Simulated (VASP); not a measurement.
Level of theory: r2SCAN meta-GGA, VASP's PBE PAW potentials (set 64) (plane waves; VASP).

VASP ran on this input.

**POSCAR**
```
V3Ge
1
    4.6983336384    -0.0000000000    -0.0000000000
   -0.0000000000     4.6983336384    -0.0000000000
   -0.0000000000     0.0000000000     4.6983336384
V Ge
6 2
Direct
  0.5000000000   0.2500000000   0.0000000000
  0.5000000000   0.7500000000   0.0000000000
  0.2500000000   0.0000000000   0.5000000000
  0.7500000000   0.0000000000   0.5000000000
  0.0000000000   0.5000000000   0.2500000000
  0.0000000000   0.5000000000   0.7500000000
  0.5000000000   0.5000000000   0.5000000000
  0.0000000000   0.0000000000   0.0000000000
```

### INCAR
```
SYSTEM = V3Ge
PREC = Accurate
ENCUT = 400
EDIFF = 1E-6
NELM = 100
ALGO = Normal
LREAL = .FALSE.
LASPH = .TRUE.
ISMEAR = 1
SIGMA = 0.1
METAGGA = R2SCAN
LMIXTAU = .TRUE.
LMAXMIX = 4
ISPIN = 2
LORBIT = 10
LWAVE = .FALSE.
LCHARG = .FALSE.
IBRION = 2
ISIF = 3
NSW = 60
EDIFFG = -0.02
```

File KPOINTS:
```
Regular mesh
0
G
 6 6 6
```

POTCAR, in this order: V_sv Ge_d (PBE.64 set). Program: vasp_std. The INCAR's line for the spin-polarised start is left out here.

Energy and stress use the plane-wave basis of the starting cell. The run has a ferromagnetic start, with equal moments on all V atoms; no other magnetic order is compared here.

**Question.** Predict the energy per atom (σ→0), cell moment, volume per atom, band gap (on the k-mesh).

**Answer.** 
| Item | Result |
|---|---|
| energy per atom (σ→0) | -14.451 eV/atom |
| cell moment | 0.93 μB |
| band gap (on the k-mesh) | none (metal, semimetal or under 0.01 eV) |
| volume per atom | 13.24 Å³/atom |

**OSZICAR**
```
...
DAV:   4    -0.115597847550E+03    0.44370E-01   -0.12256E-01  7391   0.192E+00    0.480E-01
DAV:   5    -0.115608082786E+03   -0.10235E-01   -0.11954E-02  6480   0.665E-01    0.299E-01
DAV:   6    -0.115607419245E+03    0.66354E-03   -0.49324E-03  7584   0.479E-01    0.131E-01
DAV:   7    -0.115607672527E+03   -0.25328E-03   -0.75831E-04  5575   0.160E-01    0.554E-02
DAV:   8    -0.115607621306E+03    0.51222E-04   -0.11644E-04  7149   0.813E-02    0.238E-02
DAV:   9    -0.115607644610E+03   -0.23304E-04   -0.27076E-05  5765   0.276E-02    0.707E-03
DAV:  10    -0.115607645461E+03   -0.85108E-06   -0.26541E-06  4354   0.992E-03
   3 F= -.11560765E+03 E0= -.11561015E+03  d E =-.305073E-01  mag=     0.9261
```

The structure comes from a computed database's V3Ge entry (Pm-3n); how it stands against other phases isn't given here. This run relaxes it. Symmetry was kept, so distortions that lower it aren't found. The start is the result of an earlier pass. Real V3Ge is a superconductor without magnetic order, so the small moment is a result of r2SCAN at this 6×6×6 mesh and smearing, not a property of the material; its convergence with the mesh wasn't tested here.
